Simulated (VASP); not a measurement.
A convergence study with VASP on Tc (hcp): one setting is varied, all else stays as given below, so the limit is that of these other settings. The cell's lengths are 1 % over those of the tabulated start and one atom is moved, so it is off equilibrium.

```
Tc
1.0
    1.38370    -2.39664     0.00000
    1.38370     2.39664     0.00000
    0.00000     0.00000     4.43390
Tc
2
Direct
  0.33333   0.66667   0.25000
  0.68856   0.35523   0.75000
```

Calculation: PBE GGA, VASP's PBE PAW potentials (set 64) (plane waves; VASP). The tightest run used: 1000 eV cut-off, 17×17×9 Γ-centred mesh, first-order Methfessel-Paxton smearing of 0.10 eV, potentials Tc_pv.

Q: The settings run are ENCUT = 150; ENCUT = 200; ENCUT = 250; ENCUT = 300; ENCUT = 350; ENCUT = 400; ENCUT = 450; ENCUT = 500; ENCUT = 550; ENCUT = 600; ENCUT = 650; ENCUT = 700; ENCUT = 750; ENCUT = 800; ENCUT = 850; ENCUT = 1000. From which on does the stress (every component) stay within 0.1 GPa of the tightest run?

A: From ENCUT = 750 on: it is off by 0.00 there and by no more than 0.1 in any finer run, while ENCUT = 700 is off by 0.31.
```
setting       E (eV/atom)  pressure (GPa)  largest force (eV/Å)  plane waves  difference judged (GPa)
------------  -----------  --------------  --------------------  -----------  -----------------------
ENCUT = 150       -3.8475         -898.36                 0.243          135                   893.42
ENCUT = 200       -9.7308         -166.61                 0.134          200                   161.98
ENCUT = 250      -10.3040          -27.74                 0.158          282                    22.36
ENCUT = 300      -10.3486           -7.03                 0.159          359                     1.62
ENCUT = 350      -10.3465           -6.54                 0.160          452                     1.14
ENCUT = 400      -10.3437           -6.89                 0.160          551                     1.48
ENCUT = 450      -10.3430           -6.42                 0.160          655                     1.01
ENCUT = 500      -10.3431           -5.91                 0.160          765                     0.50
ENCUT = 550      -10.3435           -5.68                 0.160          873                     0.27
ENCUT = 600      -10.3436           -5.66                 0.161         1014                     0.25
ENCUT = 650      -10.3435           -5.71                 0.161         1123                     0.29
ENCUT = 700      -10.3434           -5.72                 0.160         1257                     0.31
ENCUT = 750      -10.3431           -5.57                 0.160         1388                     0.00
ENCUT = 800      -10.3426           -5.57                 0.161         1538                     0.00
ENCUT = 850      -10.3424           -5.57                 0.161         1701                     0.00
ENCUT = 1000     -10.3422           -5.57                 0.161         2132                     0.00
```

Left out are rungs that failed or repeat a setting and relaxations that didn't move; long series are thinned to 24 rows.

The compound is Tc in the hcp structure. The cell was not relaxed at this level, it is distorted from the ideal structure.
